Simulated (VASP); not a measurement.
Data:

V is taken in the cubic space group Im-3m (No. 229), the bcc (W type) structure, Pearson symbol cI2. Conventional cell: a = b = c = 2.9879 Å, α = β = γ = 90.00°. V on 2a has 8 V at 2.588 Å and 6 V at 2.988 Å. (Neighbours: up to the widest gap in distance over summed covalent radii, below 1.35, at either atom.)
(The calculation used a cell of 1 atom; values per cell refer to that cell.)

Computed with PBE GGA, VASP's PBE PAW potentials (set 64) (plane waves; VASP 6.6.1). Run with 480 eV cut-off, 16×16×16 Γ-centred mesh, first-order Methfessel-Paxton smearing of 0.10 eV, potentials V_sv.

Each relaxation starts from this cell; other phases were not tried. The cell is not at zero pressure: at this level it is already compressed, at 1.6 GPa, and the volume changes are counted from there.

The cell is relaxed at 10 GPa. What happens?

The volume per atom goes from 13.34 to 12.80 Å³ (-4.0 %), and the cell becomes a = 2.947 Å, b = 2.947 Å, c = 2.947 Å, α = 90.00°, β = 90.00°, γ = 90.00°, space group Im-3m.

The cell is relaxed at 15 GPa. What happens?

The volume per atom goes from 13.34 to 12.51 Å³ (-6.2 %), and the cell becomes a = b = c = 2.9248 Å, α = β = γ = 90.00°, space group Im-3m.

Failed runs are left out, and for metals the shear rows, which the mesh's noise covers.

The compound is V in the bcc structure. The run is not spin-polarised, so no magnetic state was tried.
